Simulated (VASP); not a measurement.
Elastic constants (GPa) of a crystal from LDA (Ceperley-Alder, Perdew-Zunger), VASP's LDA PAW potentials (set 64) in VASP 6.6.1:

```tsv
	xx	yy	zz	yz	xz	xy
xx	118.4	29.5	29.5	0.0	0.0	0.0
yy	29.5	118.4	29.5	0.0	0.0	0.0
zz	29.5	29.5	118.4	0.0	0.0	0.0
yz	0.0	0.0	0.0	1.7	0.0	0.0
xz	0.0	0.0	0.0	0.0	1.7	0.0
xy	0.0	0.0	0.0	0.0	0.0	1.7
```

Finite-difference elastic constants of metals are sensitive to mesh and smearing; shear constants can be off by tens of GPa.

Task: Work out the Voigt, Reuss and Hill moduli, Young's modulus and Poisson's ratio.

Result: All eigenvalues are positive (smallest 1.7 GPa), so the crystal is stable. K_V = (C11+C22+C33+2(C12+C13+C23))/9 = (355.2 + 2×88.5)/9 = 59.1 GPa; G_V = (355.2 − 88.5 + 3×5.1)/15 = 18.8 GPa. From the compliances, K_R = 59.1 GPa and G_R = 2.8 GPa. Hill: K = 59.1 GPa, G = 10.8 GPa, E = 9KG/(3K+G) = 30.5 GPa, ν = (3K−2G)/(2(3K+G)) = 0.414. K/G = 5.48, above Pugh's 1.75; universal anisotropy A^U = 29.02.

Task: With a density of 7.22 g/cm³, what are the mean sound speeds?

Result: v_l = √((K+4G/3)/ρ) = 3.19 km/s and v_t = √(G/ρ) = 1.22 km/s. The crystal is SnSb (space group Fm-3m), cubic.

The structure comes from a computed database's SnSb entry (Fm-3m); how it stands against other phases isn't given here. It was relaxed first. The electron count is odd and the run is not spin-polarised, which forces a metal.
